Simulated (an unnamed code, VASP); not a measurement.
# VInSi (VInSi in the AlB2 type) in two plane-wave programs, part 2 of 2

Wanted: the spread between two codes on one cell, functional and k mesh. The cell is generated by rule, not measured, and may not be a known phase. Of the first pair: The two relaxations start from unlike cells of this crystal (the structure described is the unnamed code's start), so only their ends are compared.

VASP 6.6.1 and the unnamed code.

So far: The structure; the unnamed code: relaxation of cell and atoms, PBE; VASP: relaxation of cell and atoms, PBE; Comparison.

**5. VASP: zone-centre phonons, PBE**

Level of this step: PBE, no spin polarisation; plane waves and PAW (V_sv, Si, In_d); invented cell (VASP).

Second derivatives magnify differences that forces hide, and they need a tight electronic threshold.

INCAR

```
SYSTEM = VInSi
PREC = Accurate
ENCUT = 500
EDIFF = 1E-08
NELM = 120
ISMEAR = 1
SIGMA = 0.2
LREAL = .FALSE.
ALGO = Normal
GGA = PE
NBANDS = 21
LASPH = .TRUE.
LORBIT = 11
LWAVE = .FALSE.
LCHARG = .FALSE.
ISIF = 2
IBRION = 8
GGA_COMPAT = .FALSE.
KPAR = 2
```

POSCAR

```
VInSi
1.0
    4.6359657829      0.0000033142      0.0000000000
   -2.3179857616      4.0148624819      0.0000000000
    0.0000000000      0.0000000000      2.6742063997
V Si In
1 1 1
Direct
    0.0000000000      0.0000000000      0.0000000000
    0.3333333333      0.6666666667      0.5000000000
    0.6666666667      0.3333333333      0.5000000000
```

KPOINTS

```
Automatic mesh
0
Gamma
4 4 6
0 0 0
```

The projector-augmented-wave data sets are V_sv, Si and In_d (PBE family, release 64).

Started as:

```bash
$ mpirun -np 2 vasp_std
```

Numbers of over 12 decimals in the logs are rounded to 6 here.

Output:

```text
[... set-up lines as in an earlier step ...]
 entering main loop
       N       E                     dE             d eps       ncg     rms          rms(c)
DAV:   1     0.267082494175E+03    0.26708E+03   -0.14625E+04   672   0.176E+03
DAV:   2    -0.285718335971E+01   -0.26994E+03   -0.26270E+03   687   0.448E+02
DAV:   3    -0.173783195014E+02   -0.14521E+02   -0.14046E+02   800   0.116E+02
DAV:   4    -0.178483100107E+02   -0.46999E+00   -0.46618E+00   771   0.204E+01
[...]
DAV:  15    -0.157450235292E+02    0.76346E-07   -0.62102E-08   780   0.212E-03    0.157E-03
DAV:  16    -0.157450233777E+02    0.15158E-06   -0.14696E-08   589   0.120E-03    0.381E-04
DAV:  17    -0.157450233709E+02    0.67307E-08   -0.19780E-09   386   0.476E-04
   1 F= -.15745023E+02 E0= -.15739166E+02  d E =-.175706E-01
 Linear response reoptimize wavefunctions to high precision
DAV:   1    -0.157450233681E+02    0.28431E-08   -0.42557E-10   371   0.263E-04
DAV:   2    -0.157450233682E+02   -0.97316E-10   -0.17036E-10   366   0.144E-04
 Linear response DOF=           6
 Linear response progress:
[...]
RMM:  13    -0.242991011309E+00    0.10826E-07    0.34196E-08  3605   0.161E-04    0.733E-06
RMM:  14    -0.242991052547E+00   -0.41238E-07    0.37298E-08  3567   0.993E-05    0.132E-05
RMM:  15    -0.242991050433E+00    0.21139E-08    0.30344E-08  3147   0.651E-05    0.739E-06
 first order change of Fermi-energy   0.22655E-04
 force on displaced ion       3 direction 1 :  -8.935   0.000   0.000
 Linear response progress:
  Degree of freedom:   6/  6
       N       E                     dE             d eps       ncg     rms          rms(c)
RMM:   1    -0.215169760001E+00   -0.21517E+00   -0.56656E-03   969   0.491E+00
RMM:   2    -0.220977484195E+00   -0.58077E-02   -0.23678E-02  1212   0.889E-01    0.542E-02
RMM:   3    -0.220853326604E+00    0.12416E-03   -0.11589E-03  1258   0.234E-01    0.296E-02
RMM:   4    -0.220582030723E+00    0.27130E-03   -0.17070E-04  1307   0.871E-02    0.819E-03
[...]
RMM:  13    -0.220515881132E+00    0.79690E-07    0.21442E-09  1467   0.122E-04    0.151E-04
RMM:  14    -0.220515855290E+00    0.25842E-07    0.29235E-09  1438   0.853E-05    0.220E-05
RMM:  15    -0.220515851949E+00    0.33402E-08    0.49545E-09  1411   0.571E-05    0.283E-05
 first order change of Fermi-energy  -0.21195E-04
 force on displaced ion       3 direction 3 :   0.000  -0.000  -1.429
 Linear response finished
```

Hardware: 2 MPI ranks of Intel Xeon Platinum 8488C (Sapphire Rapids), shared host.

OUTCAR, selected parts (step 5):

```text
  Total        0.5119082      0.5119082     -0.1595979      0.0000000     -0.0000000      0.0000000
  in kB       16.4777031     16.4777031     -5.1372636      0.0000000     -0.0000000      0.0000000
  external PRESSURE =       9.2727142 kB  Pullay stress =       0.0000000 kB

 POSITION                                       TOTAL-FORCE (eV/Angst)
 -----------------------------------------------------------------------------------
      0.00000      0.00000      0.00000         0.000000      0.000000      0.000000
     -0.00000      2.67658      1.33710        -0.000000      0.000000      0.000000
      2.31798      1.33829      1.33710         0.000000     -0.000000      0.000000
 -----------------------------------------------------------------------------------
    total drift:                               -0.000000      0.000000     -0.000000

[... 2 further parts left out ...]
```

The k-mesh is coarse for a metal.

**6. The unnamed code: zone-centre phonons, PBE**

The same cell, functional, mesh and smearing now go to the unnamed code, which takes its cutoff from its data sets.

The cell is taken from a series of runs on this material, whose earlier steps may have relaxed, scaled, displaced or heated it; both programs get it as it stands.

input.yaml

```yaml
crystal:
  lattice:
    - [4.6359657829, 3.3142e-06, 0.0]
    - [-2.3179857616, 4.0148624819, 0.0]
    - [0.0, 0.0, 2.6742063997]
  atoms:
    - { symbol: V, position: [0.0, 0.0, 0.0] }
    - { symbol: Si, position: [0.3333333333, 0.6666666667, 0.5] }
    - { symbol: In, position: [0.6666666667, 0.3333333333, 0.5] }
kpoints:
  mp_grid: { grid: [4, 4, 6] }
hamiltonian:
  xc: pbe
  pseudopotentials: { kind: paw, paw: { folder: soft_1 } }
scf:
  occupations: { method: methfessel_paxton, width: 0.2 }
output:
  eigenvalues: true
phonons:
  method: dfpt
  qmesh: [2, 2, 2]
  temperatures: { t_max: 1000, t_step: 50 }
  qpath:
    path:
      - [[0.0, 0.0, 0.0], [0.5, 0.0, 0.0], [0.33333333, 0.33333333, 0.0], [0.0, 0.0, 0.0], [0.0, 0.0, 0.5], [0.5, 0.0, 0.5], [0.33333333, 0.33333333, 0.5], [0.0, 0.0, 0.5]]
      - [[0.5, 0.0, 0.5], [0.5, 0.0, 0.0]]
      - [[0.33333333, 0.33333333, 0.5], [0.33333333, 0.33333333, 0.0]]
    npoints: 10
```

Started as:

```bash
$ dft run input.yaml --threads 4 --pin off --max-ram 12288MiB --backend cpu --events-out ev --progress --plain --runs-dir out
```

Output:

```text
[...]
largest difference from the sums on the solved wave vectors: F 5.85e-2 eV, S 7.07e-5 and C_V 1.83e-5 eV/K
  zero-point energy: 0.076310 eV/cell   skipped modes (ω ≤ 0): 434, of them read as no rigid motion or as one in doubt: 431 (1.129e0 modes/cell left out, lowest -74.46 cm⁻¹)   left out of the sums: 1.25e-1 of the cell's modes: C_V's classical limit lies that fraction below 3 k_B per atom; for a crystal, a wire or a layer, F and S can be off by more, and a phonons.interpolated_qmesh denser along its periods is the remedy for the sampling
[key lines of the parts left out:]
SCF converged after 10 iterations
Free energy (F): -9144.901247 eV
Fermi energy:    13.636652 eV
```

Elapsed: 25 s, on 4 threads of Arm Neoverse V2, shared host; peak memory 0.49 GiB.

**7. Differences**

What differs besides the data sets and the points named for the pairs above, as far as they apply: VASP's run holds the zone centre alone. Total energies have different zeros and are not compared.

Both answers:

| quantity | unnamed code | VASP | difference |
| --- | --- | --- | --- |
| optical mode 1 (imaginary, printed as negative) (cm⁻¹) | -53.0 | -52.1 | -0.9 |
| optical mode 2 to 3 (cm⁻¹) | 67.7 | 74.9 | -9.68 % |
| optical mode 4 (cm⁻¹) | 92.8 | 93.2 | -0.50 % |
| optical mode 5 to 6 (cm⁻¹) | 268.6 | 270.7 | -0.76 % |

Modes are paired by rising frequency, not by their patterns, so a pair may set unlike modes beside each other; they are those without the splitting of longitudinal modes.

**8. Summary of results**

| Quantity | Value |
| --- | --- |
| difference in edge c after relaxation, in the typed setting (relaxation of cell and atoms, PBE) | -0.019 % |
| r.m.s. difference of the optical zone-centre modes, each program's sorted by frequency (zone-centre phonons, PBE) | 4.4 cm⁻¹ |
| difference in optical mode 2 to 3 (zone-centre phonons, PBE) | -9.7 % |

In words: The difference in edge c after relaxation, in the typed setting is -0.019 % (relaxation of cell and atoms, PBE), within the 1.2 % picked in this series as the mark of a large difference, as far as the stopping tolerances let one tell. Among the rows given in per cent, the largest difference of the zone-centre phonons, PBE pair is in optical mode 2 to 3, -9.7 %. How closely two codes agree says nothing of how well the functional describes the real material.

[Lines on the potential files, build, host, timing and source positions are cut from VASP's logs without a mark.]

[Logs are printed without paths, hosts, clocks, repeated set-up lines and the standing remarks that a program may print on its own settings, such as how far it seeks lower states.]

[Hosts, paths, dates, database ids (printed as entryN), source tags and the programs' standing remarks are cut or masked in the printed files.]

[VASP runs that did not converge can be left out without a line of their own.]
